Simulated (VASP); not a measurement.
Input for VASP

### POSCAR
```
AlB2
1
    2.9893060000     0.0000000000     0.0000000000
   -1.4946530000     2.5888150000     0.0000000000
    0.0000000000     0.0000000000     3.2602560000
Al B
1 2
Direct
  0.0000000000   0.0000000000   0.0000000000
  0.6666670000   0.3333330000   0.5000000000
  0.3333330000   0.6666670000   0.5000000000
```

### INCAR
```
SYSTEM = AlB2
PREC = Accurate
ENCUT = 400
EDIFF = 1E-6
NELM = 100
ALGO = Normal
LREAL = .FALSE.
LASPH = .TRUE.
ISMEAR = -1
SIGMA = 0.05
GGA = PE
LWAVE = .FALSE.
LCHARG = .FALSE.
ISIF = 2
```

### KPOINTS
```
Automatic mesh
0
Gamma
5 5 4
0 0 0
```

POTCAR, in this order: Al B (PBE.64 set). Program: vasp_std.

Translate this PBE calculation to the unnamed code.

One equivalent input (not run):
Unnamed-code input:
```yaml
crystal:
  lattice:
    - [2.9893060, 0.0000000, 0.0000000]
    - [-1.4946530, 2.5888150, 0.0000000]
    - [0.0000000, 0.0000000, 3.2602560]
  atoms:
    - { symbol: Al, position: [0.0000000, 0.0000000, 0.0000000] }
    - { symbol: B, position: [0.6666670, 0.3333330, 0.5000000] }
    - { symbol: B, position: [0.3333330, 0.6666670, 0.5000000] }
kpoints:
  mp_grid: { grid: [5, 5, 4] }
hamiltonian:
  xc: pbe
  pseudopotentials: { kind: paw }
scf:
  occupations: { method: fermi_dirac, width: 0.05 }
  max_iter: 100
output: { forces: true, stress: true, eigenvalues: true }
```
What does not carry over: each code has its own PAW files, so the cut-off isn't converted (ENCUT is set for VASP's; basis.ecutwfc is left out, and the unnamed code then takes the one that its files recommend); the unnamed code stops its SCF on the density residual and VASP on the energy change (EDIFF).

The structure comes from a computed database's AlB2 entry; how it stands against other phases isn't given here. The cell was not relaxed at this level. The k-mesh is coarse (spacing up to 0.49 per Å, 2π included), so the numbers may not be converged in it. The run is one of a series of settings (KPOINTS 5×5×4 Γ-centred mesh against the base run), some of them coarse on purpose.
